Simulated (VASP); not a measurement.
Wanted: the native input for a VASP 6.6.1 run.

* Task: single point
* Functional: r2SCAN
* Potentials or basis: VASP PAW PBE potentials, release 64 (Be, Cd, O)
* Cutoff: 520 eV
* k mesh: 6 × 4 × 6
* Occupations: gaussian, width 0.03 eV
* Spin: no spin polarisation
* Further INCAR settings: ALGO = Normal; EDIFF = 1e-06; NBANDS = 66

The structure of BeCdO2 lies in POSCAR:

```
BeCdO2
1.0
    5.2982700000      0.0000000000      0.0000000000
    0.0000000000      6.4773400000      0.0000000000
    0.0000000000      0.0000000000      5.0816300000
Be Cd O
4 4 8
Direct
    0.4378150000      0.6249080000      0.5030960000
    0.9378150000      0.8750920000      0.5030960000
    0.5621850000      0.3750920000      0.0030960000
    0.0621850000      0.1249080000      0.0030960000
    0.9096590000      0.3780050000      0.4969190000
    0.5903410000      0.8780050000      0.9969190000
    0.4096590000      0.1219950000      0.4969190000
    0.0903410000      0.6219950000      0.9969190000
    0.1273340000      0.6722590000      0.4345710000
    0.5282180000      0.4247250000      0.3234990000
    0.6273340000      0.8277410000      0.4345710000
    0.0282180000      0.0752750000      0.3234990000
    0.8726660000      0.3277410000      0.9345710000
    0.4717820000      0.5752750000      0.8234990000
    0.3726660000      0.1722590000      0.9345710000
    0.9717820000      0.9247250000      0.8234990000
```

The cell was built by a generator and needn't be a form met in nature.

The input as run:

INCAR

```
SYSTEM = BeCdO2
  PREC = Accurate
  ENCUT = 520
  EDIFF = 1E-6
  ISMEAR = 0
  SIGMA = 0.03
  LREAL = .FALSE.
  LASPH = .TRUE.
  NELM = 150
  ALGO = Normal
  ISIF = 2
  LWAVE = .FALSE.
  LCHARG = .FALSE.
  METAGGA = R2SCAN
  LMIXTAU = .TRUE.
  NBANDS = 66
  KPAR = 4
```

KPOINTS

```
regular mesh
0
G
  6 4 6
  0 0 0
```

Potentials or basis: VASP PAW PBE potentials, release 64 (Be, Cd, O).

The run is started by

```bash
$ cat potpaw_PBE.64/Be/POTCAR potpaw_PBE.64/Cd/POTCAR potpaw_PBE.64/O/POTCAR > POTCAR
$ mpirun -np 4 vasp_std > vasp.out
```

Results of the run:

* Pressure: -4.2 GPa
* Largest force: 0.105 eV/Å
* Band gap on the k mesh: 1.78 eV, indirect (least direct gap 2.00 eV)

Caveat: the PAW data sets were made with another functional, which shifts forces and pressure a little.

Wall time 7.8 min on 4 MPI ranks on Intel(R) Xeon(R) Platinum 8375C CPU @ 2.90GHz (Ice Lake), with other jobs on the host, peak memory 0.58 GiB a rank.
